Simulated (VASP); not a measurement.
A 63-atom supercell of ZnSe (zinc blende) holds Se vacancy in charge state -1. It is relaxed twice, with the total moment held at 1 and at 3 μB. Computed with PBE GGA, VASP's PBE PAW potentials (set 64) (plane waves; VASP). Run with PREC = Normal, LREAL = Auto, ISYM = 0, NELECT = 571.0, EDIFF = 1E-5, 400 eV cut-off, 1×1×1 Γ-centred mesh, Gaussian smearing of 0.050 eV, potentials Zn Se.

The cell is charged, with a uniform compensating background. The supercell is sampled at Γ alone, which is coarse: total energies, pressure and levels can be off, energies of defects by several tenths of an eV.

Question: Which spin state lies lower, and by how much?

Answer: The state with 1 μB lies lower, by 1.74 eV.

The cell is a supercell with a defect, built from ZnSe (zinc blende).
